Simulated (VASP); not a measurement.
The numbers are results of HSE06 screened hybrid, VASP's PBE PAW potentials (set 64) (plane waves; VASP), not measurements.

A VASP calculation is set up with these files.

POSCAR:
```
C64H
1
    7.1465551590     0.0000000000     0.0000000000
    0.0000000000     7.1465551590     0.0000000000
    0.0000000000     0.0000000000     7.1465551590
C H
64 1
Direct
  0.5001533614   0.9992874210   0.9993987428
  0.6265856853   0.1222466344   0.1223638405
  0.7495558885   0.2486991059   0.9994478540
  0.8744929189   0.3743886587   0.1245712987
  0.7495750457   0.9992801828   0.2488800021
  0.8745131040   0.1244644266   0.3745691098
  0.9994896997   0.9994236502   0.9995502271
  0.1244496842   0.1243648190   0.1245223322
  0.2493782770   0.2492649956   0.9979416964
  0.3744581406   0.3743799614   0.1213823110
  0.4996127515   0.4994788407   0.9979677195
  0.6245517119   0.6244483506   0.1245016310
  0.7494865112   0.7493727358   0.9995285203
  0.8745064466   0.8744084006   0.1250893440
  0.2493920774   0.9977716394   0.2494366187
  0.3745177378   0.1211592764   0.3745055563
  0.4970352146   0.2517583833   0.2519435685
  0.6277644159   0.3742945552   0.3744365112
  0.7511426379   0.4994991461   0.2493811806
  0.8744703102   0.6243021202   0.3745703074
  0.4996032455   0.9977319777   0.4996221148
  0.6245195919   0.1243724258   0.6245211336
  0.7511561029   0.2492408823   0.4996335475
  0.8744845550   0.3743939132   0.6244337846
  0.7494888461   0.9993938524   0.7494703875
  0.8744824456   0.1249624697   0.8745265291
  0.9993570543   0.5000256286   0.9993883285
  0.1223186293   0.6265032299   0.1223367628
  0.2488274144   0.7494740361   0.9994385630
  0.3745130489   0.8744135906   0.1246068157
  0.9978473695   0.2492810635   0.2494225939
  0.1211650480   0.3744673417   0.3744841430
  0.2517640265   0.4969976093   0.2518340366
  0.3743686227   0.6276298779   0.3743882194
  0.4995889485   0.7510227907   0.2493860176
  0.6244054501   0.8743691047   0.3745576325
  0.9994046869   0.9992851764   0.5001806399
  0.1223051421   0.1221733921   0.6266920054
  0.2521092147   0.2520383839   0.4968383936
  0.3744230257   0.3743597007   0.6278686797
  0.4966316412   0.4965475840   0.4966624572
  0.6266360304   0.6265210169   0.6266862320
  0.7495287609   0.7494053374   0.5002111135
  0.8744998990   0.8743811337   0.6239471360
  0.2488323255   0.9992702342   0.7496071662
  0.3745083519   0.1244662106   0.8745285111
  0.4995751910   0.2492494165   0.7511696299
  0.6244086893   0.3743656391   0.8745556152
  0.7495071421   0.5000108663   0.7495612017
  0.8744562575   0.6238422410   0.8744920744
  0.9993976574   0.7494751708   0.2489011896
  0.1245851870   0.8743993343   0.3745614862
  0.9978219159   0.4995238079   0.4996433028
  0.1244730262   0.6244270055   0.6246063154
  0.2493662747   0.7510057515   0.4996162535
  0.3745276877   0.8743599423   0.6244401118
  0.9994207194   0.2487279423   0.7495993966
  0.1245746330   0.3743944869   0.8745579109
  0.2493948030   0.4994865486   0.7512180975
  0.3745234179   0.6243043185   0.8745671269
  0.5002006604   0.7494182762   0.7495926930
  0.6239843579   0.8743992318   0.8745124149
  0.9994827000   0.7494003367   0.7495066115
  0.1250329499   0.8744196883   0.8745471097
  0.3745326317   0.3744817272   0.3751851418
```

**KPOINTS**
```
kpoints
0
gamma
  1 1 1
0 0 0
```

**INCAR**
```
AEXX = 0.25
ALGO = Normal
EDIFF = 1E-5
ENCUT = 400
GGA = PE
HFSCREEN = 0.2
ISIF = 0
ISMEAR = 0
ISYM = 0
LASPH = T
LCHARG = F
LHFCALC = T
LREAL = Auto
LWAVE = F
NELECT = 258.0
NELM = 50
NELMIN = 4
PREC = Normal
PRECFOCK = Fast
SIGMA = 0.05
SYSTEM = C64H
```

POTCAR, in this order: C H (PBE.64 set). Program: vasp_gam. Read from the step before: WAVECAR.

The run wrote:

**OUTCAR**
```
 ion  position               nearest neighbor table
   1  0.500  0.999  0.999-   2 1.54  62 1.54  46 1.55  30 1.55
   2  0.627  0.122  0.122-   3 1.54   1 1.54   5 1.54  17 1.60
   3  0.750  0.249  0.999-   2 1.54  26 1.54  48 1.55   4 1.55
   4  0.874  0.374  0.125-  19 1.54  31 1.54  27 1.55   3 1.55
   5  0.750  0.999  0.249-   2 1.54  14 1.54  36 1.55   6 1.55
   6  0.875  0.124  0.375-  23 1.54  31 1.54  37 1.55   5 1.55
   7  0.999  0.999  1.000-   8 1.55  14 1.55  64 1.55  26 1.55
   8  0.124  0.124  0.125-   7 1.55   9 1.55  31 1.55  15 1.55
   9  0.249  0.249  0.998-  58 1.54  46 1.54  10 1.54   8 1.55
  10  0.374  0.374  0.121-   9 1.54  11 1.54  33 1.55  17 1.55
  11  0.500  0.499  0.998-  60 1.54  48 1.54  10 1.54  12 1.55
  12  0.625  0.624  0.125-  13 1.55  19 1.55  35 1.55  11 1.55
  13  0.749  0.749  1.000-  12 1.55  50 1.55  62 1.55  14 1.55
  14  0.875  0.874  0.125-   5 1.54  51 1.54   7 1.55  13 1.55
  15  0.249  0.998  0.249-  52 1.54  30 1.54  16 1.54   8 1.55
  16  0.375  0.121  0.375-  15 1.54  21 1.54  39 1.55  17 1.55
  17  0.497  0.252  0.252-  16 1.55  10 1.55  18 1.55   2 1.60
  18  0.628  0.374  0.374-  19 1.54  23 1.54  41 1.55  17 1.55
  19  0.751  0.499  0.249-   4 1.54  20 1.54  18 1.54  12 1.55
  20  0.874  0.624  0.375-  53 1.54  19 1.54  43 1.55  51 1.55
  21  0.500  0.998  0.500-  36 1.54  56 1.54  16 1.54  22 1.55
  22  0.625  0.124  0.625-  25 1.55  23 1.55  21 1.55  47 1.55
  23  0.751  0.249  0.500-   6 1.54  24 1.54  18 1.54  22 1.55
  24  0.874  0.374  0.624-  53 1.54  23 1.54  49 1.55  57 1.55
...
```

File OSZICAR:
```
       N       E                     dE             d eps       ncg     rms          rms(c)
DAV:   1    -0.656687543348E+03   -0.65669E+03   -0.85593E+00   324   0.803E+00    0.403E+00
DAV:   2    -0.656707829867E+03   -0.20287E-01   -0.11773E-01   360   0.811E-01    0.243E+00
DAV:   3    -0.656688933199E+03    0.18897E-01   -0.16012E-02   360   0.335E-01    0.132E+00
DAV:   4    -0.656683913944E+03    0.50193E-02   -0.53195E-03   358   0.189E-01    0.698E-01
DAV:   5    -0.656682555577E+03    0.13584E-02   -0.11432E-03   358   0.914E-02    0.376E-01
DAV:   6    -0.656682166314E+03    0.38926E-03   -0.30392E-04   368   0.493E-02    0.200E-01
DAV:   7    -0.656682055641E+03    0.11067E-03   -0.73819E-05   358   0.244E-02    0.107E-01
DAV:   8    -0.656682022755E+03    0.32887E-04   -0.14522E-05   214   0.118E-02    0.598E-02
DAV:   9    -0.656682013284E+03    0.94702E-05   -0.60757E-06   206   0.849E-03
   1 F= -.65668201E+03 E0= -.65668201E+03  d E =-.440698E-16
```

**OUTCAR**
```
------------------------ aborting loop because EDIFF is reached ----------------------------------------
  volume of cell :      365.00
      direct lattice vectors                 reciprocal lattice vectors
     7.146555159  0.000000000  0.000000000     0.139927556  0.000000000  0.000000000
     0.000000000  7.146555159  0.000000000     0.000000000  0.139927556  0.000000000
     0.000000000  0.000000000  7.146555159     0.000000000  0.000000000  0.139927556
 POSITION                                       TOTAL-FORCE (eV/Angst)
 -----------------------------------------------------------------------------------
      3.57437      7.14146      7.14226        -0.020308     -0.013943     -0.011142
      4.47793      0.87364      0.87448        -0.040022      0.035942      0.044441
      5.35674      1.77734      7.14261         0.015675      0.027565     -0.017533
      6.24961      2.67559      0.89026        -0.003807     -0.001246     -0.020321
      5.35688      7.14141      1.77863         0.011345     -0.008505      0.022789
      6.24976      0.88949      2.67688        -0.004309     -0.027383     -0.008566
      7.14291      7.14244      7.14334         0.000171     -0.004340     -0.003557
      0.88939      0.88878      0.88991         0.003602     -0.000001     -0.001791
      1.78220      1.78139      7.13185         0.008125      0.009086      0.017546
      2.67609      2.67553      0.86747         0.000491     -0.002551     -0.012692
      3.57051      3.56955      7.13203        -0.009081     -0.003813      0.013517
      4.46339      4.46265      0.88976        -0.003476     -0.004639     -0.001999
      5.35625      5.35543      7.14319         0.001251      0.004560     -0.002944
      6.24971      6.24901      0.89396        -0.002022     -0.004934     -0.007826
      1.78229      7.13063      1.78261         0.004927      0.022456      0.004341
      2.67651      0.86587      2.67642         0.002163     -0.018189     -0.003190
      3.55209      1.79921      1.80053         0.018037     -0.007790     -0.014548
      4.48635      2.67492      2.67593         0.005284     -0.005253     -0.000122
      5.36808      3.56970      1.78222        -0.024833     -0.009699      0.014846
      6.24945      4.46161      2.67689         0.002242      0.028573     -0.005766
      3.57044      7.13035      3.57058        -0.007613      0.027982     -0.002995
      4.46316      0.88883      4.46317         0.004402     -0.009568      0.011382
      5.36818      1.78121      3.57066        -0.027098      0.016227     -0.010056
      6.24955      2.67563      4.46255         0.000925     -0.002399      0.026743
      5.35626      7.14222      5.35613        -0.000097      0.001682      0.006104
      6.24954      0.89305      6.24985         0.002472     -0.010958     -0.000308
      7.14196      3.57346      7.14218        -0.011541     -0.016189     -0.013429
      0.87416      4.47734      0.87429         0.040401     -0.044311      0.045190
      1.77826      5.35616      7.14254         0.021289      0.016270     -0.013437
      2.67648      6.24904      0.89051        -0.004378     -0.004007     -0.030268
      7.13117      1.78150      1.78251         0.021320      0.010317      0.007133
      0.86591      2.67615      2.67627         0.001860     -0.005737     -0.003358
      1.79925      3.55182      1.79975        -0.005617      0.014849     -0.001584
      2.67545      4.48539      2.67559        -0.002720      0.009720      0.005082
      3.57034      5.36723      1.78225        -0.005779     -0.020301      0.011528
      4.46235      6.24873      2.67680         0.024346     -0.001166     -0.003130
      7.14230      7.14145      3.57457        -0.013654     -0.014756     -0.012727
      0.87406      0.87312      4.47869         0.042681      0.047647     -0.050361
      1.80171      1.80121      3.55068        -0.021569     -0.017031      0.027365
      2.67583      2.67538      4.48710         0.004943     -0.006358      0.006288
      3.54921      3.54860      3.54943         0.026456      0.026388      0.032373
      4.47829      4.47747      4.47865        -0.041693     -0.043158     -0.049351
      5.35655      5.35567      3.57479         0.015086      0.020138     -0.018080
      6.24966      6.24881      4.45907        -0.004907     -0.000891      0.007031
      1.77829      7.14134      5.35711         0.019482     -0.006408      0.013133
      2.67644      0.88950      6.24987        -0.005126     -0.028878      0.000400
      3.57024      1.78127      5.36828        -0.001938      0.014207     -0.018468
      4.46237      2.67542      6.25006         0.019236      0.001305     -0.004507
      5.35639      3.57336      5.35678         0.018655     -0.012766      0.018980
      6.24935      4.45832      6.24961         0.003816      0.001044      0.002125
      7.14225      5.35617      1.77879        -0.013750      0.013799      0.015238
      0.89035      6.24894      2.67682        -0.027068     -0.002387     -0.002903
      7.13099      3.56987      3.57073         0.026568     -0.011410     -0.001782
      0.88955      4.46250      4.46378        -0.005191      0.003228     -0.007577
      1.78211      5.36710      3.57054         0.011145     -0.017205     -0.000184
      2.67658      6.24866      4.46260        -0.004326     -0.000037      0.024454
      7.14242      1.77755      5.35705        -0.015385      0.016466      0.016629
      0.89028      2.67563      6.25008        -0.024975     -0.001477     -0.005733
      1.78231      3.56961      5.36862         0.003117     -0.002964     -0.022150
      2.67655      4.46163      6.25014        -0.001310      0.024961     -0.002798
      3.57471      5.35576      5.35701        -0.025760      0.016453      0.013562
      4.45934      6.24894      6.24975        -0.001803     -0.003813     -0.000750
      7.14286      5.35563      5.35639         0.000799     -0.004170      0.003120
      0.89355      6.24909      6.25000        -0.004077     -0.007861     -0.001040
      2.67662      2.67625      2.68128         0.002922     -0.002373     -0.022360
 -----------------------------------------------------------------------------------
    total drift:                                0.096629      0.114039      0.089387
  FREE ENERGIE OF THE ION-ELECTRON SYSTEM (eV)
  ---------------------------------------------------
  free  energy   TOTEN  =      -656.6820132845 eV

  energy  without entropy=     -656.6820132845  energy(sigma->0) =     -656.68201328

  exchange ACFDT corr.  =         0.00000000  see jH, gK, PRB 81, 115126
```
(Selected blocks of OUTCAR.)

The cell is charged, with a uniform compensating background. The supercell is sampled at Γ alone, which is coarse: total energies, pressure and levels can be off, energies of defects by several tenths of an eV.

The cell is a supercell with a defect, built from C (diamond): H_i, charge -1. The hydrogen sits near the tetrahedral interstitial site; other sites, such as the bond centre, can be lower in energy and were not tried in this run. The cell's shape comes from a PBE relaxation. The run is not spin-polarised, so no state with unpaired spins was tried.
